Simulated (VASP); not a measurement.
Calculation: PBE GGA with D3 dispersion (zero damping), VASP's PBE PAW potentials (set 64) (plane waves; VASP).

Input for VASP

### KPOINTS
```
Automatic
0
Gamma
7 7 4
```

**INCAR**
```
SYSTEM = HfS2
PREC = Accurate
ENCUT = 520
EDIFF = 1E-7
NELM = 100
ALGO = Normal
LREAL = .FALSE.
LASPH = .TRUE.
ISMEAR = 0
SIGMA = 0.05
GGA = PE
IVDW = 11
LMAXMIX = 6
LWAVE = .FALSE.
LCHARG = .FALSE.
ISIF = 4
IBRION = 2
NSW = 30
EDIFFG = -0.01
```

**POSCAR**
```
HfS2
1.0
  1.8276254994  -3.1655400062   0.0000000000
  1.8276254994   3.1655400062   0.0000000000
  0.0000000000   0.0000000000   5.9164161251
Hf S
1 2
Cartesian
  3.6552509988   0.0000000000   0.0000000000
  1.8276254994   1.0551821124   1.4639127176
  1.8276254994  -1.0551821124   4.4525034075
```

POTCAR, in this order: Hf_pv S (PBE.64 set). Program: vasp_std.

The resulting files:

File OSZICAR:
```
       N       E                     dE             d eps       ncg     rms          rms(c)
DAV:   1     0.949245263497E+02    0.94925E+02   -0.11078E+04   840   0.130E+03
DAV:   2    -0.194133299569E+02   -0.11434E+03   -0.11242E+03  1120   0.256E+02
DAV:   3    -0.247027268850E+02   -0.52894E+01   -0.52805E+01  1155   0.514E+01
DAV:   4    -0.247725337759E+02   -0.69807E-01   -0.69767E-01  1142   0.661E+00
DAV:   5    -0.247741528293E+02   -0.16191E-02   -0.16188E-02  1183   0.926E-01    0.469E+01
DAV:   6    -0.229857542419E+02    0.17884E+01   -0.62023E+00   980   0.122E+01    0.359E+01
DAV:   7    -0.229262522158E+02    0.59502E-01   -0.15677E+00  1162   0.797E+00    0.438E+00
DAV:   8    -0.228880293937E+02    0.38223E-01   -0.20032E-01  1015   0.287E+00    0.162E+00
DAV:   9    -0.228842118047E+02    0.38176E-02   -0.27676E-02  1149   0.107E+00    0.731E-01
DAV:  10    -0.228843141362E+02   -0.10233E-03   -0.29024E-03  1120   0.322E-01    0.282E-01
DAV:  11    -0.228843931511E+02   -0.79015E-04   -0.29908E-04  1180   0.117E-01    0.346E-01
DAV:  12    -0.228843692678E+02    0.23883E-04   -0.98489E-05  1106   0.548E-02    0.326E-02
DAV:  13    -0.228843719213E+02   -0.26535E-05   -0.69848E-06  1141   0.191E-02    0.139E-02
DAV:  14    -0.228843720340E+02   -0.11268E-06   -0.74965E-07  1169   0.601E-03    0.423E-03
DAV:  15    -0.228843721044E+02   -0.70384E-07   -0.90438E-08   819   0.221E-03
   1 F= -.23511676E+02 E0= -.23511676E+02  d E =-.235117E+02
       N       E                     dE             d eps       ncg     rms          rms(c)
DAV:   1    -0.228932218900E+02   -0.88499E-02   -0.75819E-01   840   0.466E+00    0.109E+00
DAV:   2    -0.228951665859E+02   -0.19447E-02   -0.36598E-02   973   0.120E+00    0.615E-01
DAV:   3    -0.228949776171E+02    0.18897E-03   -0.10509E-03  1164   0.218E-01    0.265E-01
DAV:   4    -0.228949406936E+02    0.36923E-04   -0.29956E-04  1057   0.952E-02    0.973E-02
DAV:   5    -0.228949436544E+02   -0.29608E-05   -0.16822E-05  1177   0.280E-02    0.312E-02
DAV:   6    -0.228949417769E+02    0.18775E-05   -0.79837E-06  1022   0.157E-02    0.133E-02
DAV:   7    -0.228949417619E+02    0.15019E-07   -0.11696E-06  1169   0.609E-03    0.510E-03
DAV:   8    -0.228949417648E+02   -0.29422E-08   -0.14960E-07   742   0.234E-03
   2 F= -.23521072E+02 E0= -.23521072E+02  d E =-.939651E-02
       N       E                     dE             d eps       ncg     rms          rms(c)
DAV:   1    -0.228976030569E+02   -0.26613E-02   -0.56240E-01   840   0.401E+00    0.947E-01
DAV:   2    -0.228990094024E+02   -0.14063E-02   -0.26879E-02   966   0.103E+00    0.534E-01
DAV:   3    -0.228988641222E+02    0.14528E-03   -0.80964E-04  1128   0.191E-01    0.224E-01
DAV:   4    -0.228988399817E+02    0.24141E-04   -0.21336E-04  1029   0.808E-02    0.807E-02
DAV:   5    -0.228988421708E+02   -0.21892E-05   -0.10992E-05  1164   0.230E-02    0.251E-02
DAV:   6    -0.228988409152E+02    0.12556E-05   -0.58769E-06  1015   0.135E-02    0.115E-02
DAV:   7    -0.228988409120E+02    0.32062E-08   -0.69125E-07  1106   0.478E-03
   3 F= -.23523806E+02 E0= -.23523806E+02  d E =-.121306E-01
       N       E                     dE             d eps       ncg     rms          rms(c)
DAV:   1    -0.229055370681E+02   -0.66962E-02   -0.26021E-01   840   0.352E+00    0.578E-01
DAV:   2    -0.229019579123E+02    0.35792E-02   -0.14163E-02  1099   0.800E-01    0.254E-01
DAV:   3    -0.229014350455E+02    0.52287E-03   -0.13974E-03  1100   0.219E-01    0.119E-01
DAV:   4    -0.229013104665E+02    0.12458E-03   -0.25382E-04  1110   0.975E-02    0.712E-02
DAV:   5    -0.229012828535E+02    0.27613E-04   -0.74173E-05  1050   0.527E-02    0.316E-02
DAV:   6    -0.229012845975E+02   -0.17440E-05   -0.79968E-06  1050   0.195E-02    0.145E-02
DAV:   7    -0.229012851182E+02   -0.52067E-06   -0.16417E-06  1092   0.740E-03    0.580E-03
DAV:   8    -0.229012852460E+02   -0.12779E-06   -0.19762E-07   797   0.295E-03    0.211E-03
DAV:   9    -0.229012852775E+02   -0.31547E-07   -0.11985E-07   602   0.242E-03
   4 F= -.23525382E+02 E0= -.23525382E+02  d E =-.157531E-02
       N       E                     dE             d eps       ncg     rms          rms(c)
DAV:   1    -0.229044363213E+02   -0.31511E-02   -0.13231E-01   840   0.251E+00    0.412E-01
DAV:   2    -0.229026060833E+02    0.18302E-02   -0.72289E-03  1106   0.571E-01    0.180E-01
DAV:   3    -0.229023410882E+02    0.26500E-03   -0.70982E-04  1093   0.155E-01    0.846E-02
DAV:   4    -0.229022775755E+02    0.63513E-04   -0.12645E-04  1110   0.687E-02    0.502E-02
DAV:   5    -0.229022631940E+02    0.14381E-04   -0.38873E-05  1057   0.381E-02    0.221E-02
DAV:   6    -0.229022640539E+02   -0.85985E-06   -0.40694E-06  1050   0.139E-02    0.102E-02
DAV:   7    -0.229022642922E+02   -0.23834E-06   -0.85378E-07  1050   0.534E-03    0.399E-03
DAV:   8    -0.229022643578E+02   -0.65575E-07   -0.95237E-08   567   0.212E-03
   5 F= -.23525728E+02 E0= -.23525728E+02  d E =-.192145E-02
```

File OUTCAR:
```
------------------------ aborting loop because EDIFF is reached ----------------------------------------
 Edisp (eV)   -0.62346
  FORCE on cell =-STRESS in cart. coord.  units (eV):
  Direction    XX          YY          ZZ          XY          YZ          ZX
  --------------------------------------------------------------------------------------
  Total      -0.28771    -0.28771    -0.28645     0.00000     0.00000     0.00000
  in kB      -6.73350    -6.73350    -6.70397     0.00000     0.00000     0.00000
  external pressure =       -6.72 kB  Pullay stress =        0.00 kB
  volume of cell :       68.46
      direct lattice vectors                 reciprocal lattice vectors
     1.816015568 -3.145431042 -0.000000000     0.275328036 -0.158960725 -0.000000000
     1.816015568  3.145431042  0.000000000     0.275328036  0.158960725 -0.000000000
     0.000000000 -0.000000000  5.992306123     0.000000000 -0.000000000  0.166880660
  FREE ENERGIE OF THE ION-ELECTRON SYSTEM (eV)
  ---------------------------------------------------
  free  energy   TOTEN  =       -23.5257277193 eV

  energy  without entropy=      -23.5257277193  energy(sigma->0) =      -23.52572772

 reached required accuracy - stopping structural energy minimisation
```
(Selected blocks of OUTCAR.)

**CONTCAR**
```
HfS2
   1.00000000000000
     1.8160155680875147   -3.1454310421908978   -0.0000000000000000
     1.8160155680875147    3.1454310421908978    0.0000000000000000
     0.0000000000000000   -0.0000000000000000    5.9923061225040222
  Hf              S
     1     2
Direct
     1.0000000000000000    0.0000000000000000    0.0000000000000000
     0.3333330000000032    0.6666669999999968    0.2415105726448256
     0.6666669999999968    0.3333330000000032    0.7584894273551744
```

### OUTCAR
```
 val. band max:        3.0123587356   @ k =   0.1429  -0.0000   0.0000

 cond. band min:       4.1935489990   @ k =   0.4286  -0.0000   0.5000


 Fermi energy:         3.2778472681

 k-point     1 :       0.0000    0.0000    0.0000
  band No.  band energies     occupation
      1     -27.6881      2.00000
      2     -27.5750      2.00000
      3     -27.5750      2.00000
      4      -9.9657      2.00000
      5      -8.3157      2.00000
      6      -1.6003      2.00000
      7       0.3396      2.00000
      8       0.3396      2.00000
      9       2.9960      2.00000
     10       2.9960      2.00000
     11       3.0027      2.00000
     12       5.0601      0.00000
     13       5.0601      0.00000
     14       5.6589      0.00000
     15       8.5029      0.00000

 k-point     2 :       0.1429   -0.0000    0.0000
  band No.  band energies     occupation
      1     -27.6811      2.00000
      2     -27.6114      2.00000
      3     -27.5832      2.00000
      4      -9.7359      2.00000
      5      -8.3486      2.00000
      6      -1.3172      2.00000
      7       0.0813      2.00000
      8       0.4551      2.00000
      9       1.7439      2.00000
     10       2.5131      2.00000
     11       3.0124      2.00000
     12       5.0001      0.00000
     13       5.6545      0.00000
     14       6.0133      0.00000
     15       8.0823      0.00000

 k-point     3 :       0.2857   -0.0000    0.0000
  band No.  band energies     occupation
      1     -27.6925      2.00000
      2     -27.6648      2.00000
      3     -27.6015      2.00000
      4      -9.1754      2.00000
      5      -8.4112      2.00000
      6      -0.7987      2.00000
      7      -0.1396      2.00000
      8       0.1390      2.00000
      9       0.6360      2.00000
     10       1.9506      2.00000
     11       2.3754      2.00000
     12       4.5931      0.00000
     13       6.4628      0.00000
     14       6.7053      0.00000
     15       8.7617      0.00000
...
```

Unless said otherwise, spin-orbit coupling is left out, though it shifts the bands of the heavy elements here.

The compound is HfS2 in the 1T layered structure. This cell is one point of a volume scan, at 1.03 of the reference volume. Symmetry was kept, so distortions that lower it aren't found.
